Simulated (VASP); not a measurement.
H on one of the two inequivalent O sites in a 96-atom supercell of HfO$_{2}$ (space group P2_1/c). Method: PBE GGA, VASP's PBE PAW potentials (set 64) (plane waves; VASP 6.6.1). Numerical set-up: PREC = Normal, LREAL = Auto, EDIFF = 1E-5, 400 eV cut-off, 1×1×1 Γ-centred mesh, Gaussian smearing of 0.050 eV, potentials Hf O H.

The supercell is sampled at Γ alone, which is coarse: total energies, pressure and levels can be off, energies of defects by several tenths of an eV. Unless said otherwise, spin-orbit coupling is left out, though it shifts the bands of the heavy elements here. Only the neutral defect ran spin-polarised; the +1 state and the host ran without spin.

The cell is small, and no image-charge or alignment corrections are applied, so charged states are rough. A triplet of the +1 state was not tried. The O₂ molecule behind μ(O) ran as a triplet.

```json
[
 {"charge q": "+1", "E(defect, q) − E(host) (eV)": "0.710"},
 {"charge q": "0", "E(defect, q) − E(host) (eV)": "7.762"}
]
```

In the host supercell the valence-band maximum lies at 3.293 eV and the gap is 3.96 eV.

With the elements' solids or diatomic molecules as reservoirs (μ(H) = -3.380 eV, μ(O) = -4.944 eV), what is the formation energy of the neutral defect?

E_f = 7.762 − (-3.380) + (-4.944) = 6.20 eV. (PBE overbinds O₂, which shifts this value.)

Which of these charge states are stable as the Fermi level moves from the valence to the conduction band, and where are the transition levels above the valence-band maximum?

With E_f(q) = E(q) − E(host) + q(E_VBM + E_F) + const, the lowest state runs +1 → 0, with ε(+1/0) = 3.76 eV. Negative states are not part of this set.

Runs of the series that failed, ran out of time, didn't relax or are held back are left out.

The neutral defect's total moment is held at one unpaired electron (NUPDOWN = 1), so this need not be its lowest spin state.
